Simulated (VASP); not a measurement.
OSZICAR of a VASP elastic-constant run (IBRION = 6, finite strains and displacements) on As (a7):

OSZICAR:
```
...
DAV:   3    -0.107842123402E+02    0.77167E-02   -0.23682E-02  7356   0.905E-01    0.709E-02
DAV:   4    -0.107841982561E+02    0.14084E-04   -0.79359E-04  6992   0.216E-01    0.569E-02
DAV:   5    -0.107841804253E+02    0.17831E-04   -0.53442E-05  8104   0.514E-02    0.174E-02
DAV:   6    -0.107841798019E+02    0.62336E-06   -0.51168E-06  6885   0.161E-02    0.552E-03
DAV:   7    -0.107841797764E+02    0.25512E-07   -0.19336E-07  5335   0.345E-03
   3 F= -.10784180E+02 E0= -.10784252E+02  d E =0.215258E-03
       N       E                     dE             d eps       ncg     rms          rms(c)
DAV:   1    -0.107984385775E+02   -0.14259E-01   -0.60586E-01  7161   0.453E+00    0.574E-01
DAV:   2    -0.107878292042E+02    0.10609E-01   -0.16215E-02  6928   0.905E-01    0.331E-01
DAV:   3    -0.107831812597E+02    0.46479E-02   -0.13081E-02  7031   0.650E-01    0.669E-02
DAV:   4    -0.107831583491E+02    0.22911E-04   -0.16761E-04  7091   0.107E-01    0.438E-02
DAV:   5    -0.107831467562E+02    0.11593E-04   -0.20648E-05  7913   0.337E-02    0.116E-02
DAV:   6    -0.107831466366E+02    0.11956E-06   -0.20080E-06  6946   0.107E-02    0.371E-03
DAV:   7    -0.107831466241E+02    0.12481E-07   -0.10449E-07  3736   0.212E-03
   4 F= -.10783147E+02 E0= -.10783182E+02  d E =0.106086E-03
       N       E                     dE             d eps       ncg     rms          rms(c)
DAV:   1    -0.108026371712E+02   -0.19491E-01   -0.88882E-01  6833   0.573E+00    0.703E-01
DAV:   2    -0.107892471849E+02    0.13390E-01   -0.25802E-02  6885   0.119E+00    0.400E-01
DAV:   3    -0.107826710590E+02    0.65761E-02   -0.17377E-02  7231   0.812E-01    0.715E-02
DAV:   4    -0.107826885182E+02   -0.17459E-04   -0.55830E-04  7107   0.177E-01    0.606E-02
DAV:   5    -0.107826779275E+02    0.10591E-04   -0.17549E-05  8012   0.300E-02    0.177E-02
DAV:   6    -0.107826772081E+02    0.71945E-06   -0.29667E-06  7165   0.114E-02    0.314E-03
DAV:   7    -0.107826771498E+02    0.58299E-07   -0.19096E-07  4125   0.303E-03
   5 F= -.10782677E+02 E0= -.10782748E+02  d E =0.211399E-03
       N       E                     dE             d eps       ncg     rms          rms(c)
DAV:   1    -0.107979395090E+02   -0.15262E-01   -0.70967E-01  6804   0.496E+00    0.585E-01
DAV:   2    -0.107886467136E+02    0.92928E-02   -0.16836E-02  6905   0.967E-01    0.330E-01
DAV:   3    -0.107839997585E+02    0.46470E-02   -0.12371E-02  7071   0.644E-01    0.745E-02
DAV:   4    -0.107839864671E+02    0.13291E-04   -0.12200E-04  7271   0.941E-02    0.530E-02
DAV:   5    -0.107839754263E+02    0.11041E-04   -0.98577E-06  7801   0.253E-02    0.493E-03
DAV:   6    -0.107839753350E+02    0.91225E-07   -0.56413E-07  7512   0.501E-03
   6 F= -.10783975E+02 E0= -.10784011E+02  d E =0.106318E-03
       N       E                     dE             d eps       ncg     rms          rms(c)
DAV:   1    -0.107982699555E+02   -0.14295E-01   -0.72097E-01  6850   0.518E+00    0.644E-01
DAV:   2    -0.107884206495E+02    0.98493E-02   -0.16563E-02  7016   0.959E-01    0.368E-01
DAV:   3    -0.107837379134E+02    0.46827E-02   -0.12594E-02  7055   0.653E-01    0.860E-02
DAV:   4    -0.107837202218E+02    0.17692E-04   -0.14021E-04  7246   0.103E-01    0.613E-02
DAV:   5    -0.107837086473E+02    0.11574E-04   -0.21122E-05  7865   0.332E-02    0.942E-03
DAV:   6    -0.107837085454E+02    0.10188E-06   -0.19743E-06  7213   0.106E-02    0.287E-03
DAV:   7    -0.107837085433E+02    0.21308E-08   -0.84195E-08  3611   0.199E-03
   7 F= -.10783709E+02 E0= -.10783781E+02  d E =0.216080E-03
       N       E                     dE             d eps       ncg     rms          rms(c)
DAV:   1    -0.107913182285E+02   -0.76097E-02   -0.37122E-01 12708   0.365E+00    0.366E-01
DAV:   2    -0.107880624289E+02    0.32558E-02   -0.11122E-02 12549   0.761E-01    0.217E-01
DAV:   3    -0.107862156151E+02    0.18468E-02   -0.49075E-03 13303   0.416E-01    0.365E-02
DAV:   4    -0.107862156804E+02   -0.65387E-07   -0.11304E-04 13037   0.830E-02    0.280E-02
DAV:   5    -0.107862128421E+02    0.28383E-05   -0.71513E-06 14957   0.189E-02    0.463E-03
DAV:   6    -0.107862128040E+02    0.38143E-07   -0.69732E-07 12845   0.616E-03
   8 F= -.10786213E+02 E0= -.10786297E+02  d E =0.251797E-03
       N       E                     dE             d eps       ncg     rms          rms(c)
DAV:   1    -0.107933118347E+02   -0.70990E-02   -0.31352E-01 12495   0.321E+00    0.392E-01
DAV:   2    -0.107886241320E+02    0.46877E-02   -0.11272E-02 12776   0.737E-01    0.222E-01
DAV:   3    -0.107861898073E+02    0.24343E-02   -0.63058E-03 13347   0.493E-01    0.210E-02
DAV:   4    -0.107862138947E+02   -0.24087E-04   -0.29687E-04 13090   0.129E-01    0.153E-02
DAV:   5    -0.107862128869E+02    0.10078E-05   -0.67814E-06 15312   0.172E-02    0.197E-03
DAV:   6    -0.107862127912E+02    0.95744E-07   -0.71845E-07 12615   0.598E-03
   9 F= -.10786213E+02 E0= -.10786297E+02  d E =0.251807E-03
       N       E                     dE             d eps       ncg     rms          rms(c)
DAV:   1    -0.107941629567E+02   -0.79501E-02   -0.34773E-01 12519   0.362E+00    0.395E-01
DAV:   2    -0.107885181668E+02    0.56448E-02   -0.14115E-02 12886   0.871E-01    0.214E-01
DAV:   3    -0.107855128139E+02    0.30054E-02   -0.75681E-03 13023   0.568E-01    0.190E-02
DAV:   4    -0.107855530885E+02   -0.40275E-04   -0.42989E-04 13025   0.154E-01    0.137E-02
DAV:   5    -0.107855513724E+02    0.17162E-05   -0.54425E-06 14474   0.180E-02    0.200E-03
DAV:   6    -0.107855513293E+02    0.43028E-07   -0.73373E-07 12769   0.654E-03
  10 F= -.10785551E+02 E0= -.10785599E+02  d E =0.144353E-03
       N       E                     dE             d eps       ncg     rms          rms(c)
DAV:   1    -0.107974757762E+02   -0.11924E-01   -0.40078E-01 12659   0.374E+00    0.482E-01
DAV:   2    -0.107896212334E+02    0.78545E-02   -0.18473E-02 12637   0.972E-01    0.264E-01
DAV:   3    -0.107855014930E+02    0.41197E-02   -0.10859E-02 13161   0.695E-01    0.281E-02
DAV:   4    -0.107855551103E+02   -0.53617E-04   -0.68764E-04 12599   0.194E-01    0.178E-02
DAV:   5    -0.107855512359E+02    0.38743E-05   -0.17443E-05 14663   0.288E-02    0.287E-03
DAV:   6    -0.107855513284E+02   -0.92474E-07   -0.21247E-06 12534   0.108E-02    0.236E-03
DAV:   7    -0.107855513306E+02   -0.22493E-08   -0.13072E-07  6595   0.256E-03
  11 F= -.10785551E+02 E0= -.10785599E+02  d E =0.144344E-03
       N       E                     dE             d eps       ncg     rms          rms(c)
DAV:   1    -0.107915103728E+02   -0.59590E-02   -0.36240E-01  7004   0.365E+00    0.316E-01
DAV:   2    -0.107881587849E+02    0.33516E-02   -0.13465E-02  7134   0.841E-01    0.183E-01
DAV:   3    -0.107853820289E+02    0.27768E-02   -0.55172E-03  7081   0.487E-01    0.272E-02
DAV:   4    -0.107853575413E+02    0.24488E-04   -0.38670E-04  7284   0.143E-01    0.169E-02
DAV:   5    -0.107853142269E+02    0.43314E-04   -0.55054E-05  7198   0.512E-02    0.204E-03
DAV:   6    -0.107853140979E+02    0.12893E-06   -0.60676E-06  7062   0.181E-02    0.133E-03
DAV:   7    -0.107853141992E+02   -0.10127E-06   -0.23767E-07  6327   0.327E-03    0.344E-04
DAV:   8    -0.107853142675E+02   -0.68333E-07   -0.26067E-08  3347   0.121E-03
  12 F= -.10785314E+02 E0= -.10785404E+02  d E =0.269171E-03
       N       E                     dE             d eps       ncg     rms          rms(c)
DAV:   1    -0.107988582635E+02   -0.13544E-01   -0.49536E-01  6940   0.424E+00    0.497E-01
DAV:   2    -0.107900495136E+02    0.88087E-02   -0.21475E-02  7015   0.105E+00    0.274E-01
DAV:   3    -0.107854305054E+02    0.46190E-02   -0.12324E-02  7140   0.709E-01    0.287E-02
DAV:   4    -0.107854834855E+02   -0.52980E-04   -0.68600E-04  7104   0.192E-01    0.191E-02
DAV:   5    -0.107854793686E+02    0.41169E-05   -0.12669E-05  8214   0.248E-02    0.500E-03
DAV:   6    -0.107854794132E+02   -0.44612E-07   -0.16894E-06  6992   0.949E-03    0.237E-03
DAV:   7    -0.107854794072E+02    0.59695E-08   -0.10588E-07  3628   0.235E-03
  13 F= -.10785479E+02 E0= -.10785542E+02  d E =0.186391E-03
       N       E                     dE             d eps       ncg     rms          rms(c)
DAV:   1    -0.107906613262E+02   -0.51819E-02   -0.23027E-01  6860   0.307E+00    0.254E-01
DAV:   2    -0.107885429313E+02    0.21184E-02   -0.89396E-03  7359   0.693E-01    0.137E-01
DAV:   3    -0.107873814551E+02    0.11615E-02   -0.28242E-03  7246   0.344E-01    0.148E-02
DAV:   4    -0.107873982770E+02   -0.16822E-04   -0.20779E-04  7066   0.105E-01    0.114E-02
DAV:   5    -0.107873971607E+02    0.11163E-05   -0.29917E-06  8141   0.123E-02    0.531E-03
DAV:   6    -0.107873970577E+02    0.10296E-06   -0.50229E-07  6955   0.519E-03    0.137E-03
DAV:   7    -0.107873970442E+02    0.13548E-07   -0.44086E-08  3393   0.151E-03
  14 F= -.10787397E+02 E0= -.10787497E+02  d E =0.298744E-03
       N       E                     dE             d eps       ncg     rms          rms(c)
DAV:   1    -0.107864914196E+02    0.90564E-03   -0.35589E-01  6718   0.380E+00    0.150E-01
DAV:   2    -0.107871915903E+02   -0.70017E-03   -0.97511E-03  8032   0.753E-01    0.465E-02
DAV:   3    -0.107871530304E+02    0.38560E-04   -0.10060E-04  7645   0.725E-02    0.216E-02
DAV:   4    -0.107871462966E+02    0.67338E-05   -0.17025E-05  8286   0.261E-02    0.536E-03
DAV:   5    -0.107871461270E+02    0.16959E-06   -0.88586E-07  6990   0.738E-03    0.134E-03
DAV:   6    -0.107871461159E+02    0.11097E-07   -0.60103E-08  3673   0.174E-03
  15 F= -.10787146E+02 E0= -.10787209E+02  d E =0.189883E-03
```

Question: Which electronic solver shows in the log?

Answer: It is blocked Davidson (ALGO = Normal, or the opening steps of other solvers). The INCAR had ALGO = Normal.

Question: Can the final energy be trusted as converged?

Answer: Yes as an electronic energy, but it belongs to a distorted structure, not to the relaxed crystal. The calculation finished and met its thresholds. It stopped with EDIFF = 1E-7, NELM = 100 (LDA (Ceperley-Alder, Perdew-Zunger), plane waves, VASP's LDA PAW potentials (set 64)).

The compound is As in the a7 structure. It was relaxed first, which changed the volume by -5 %.
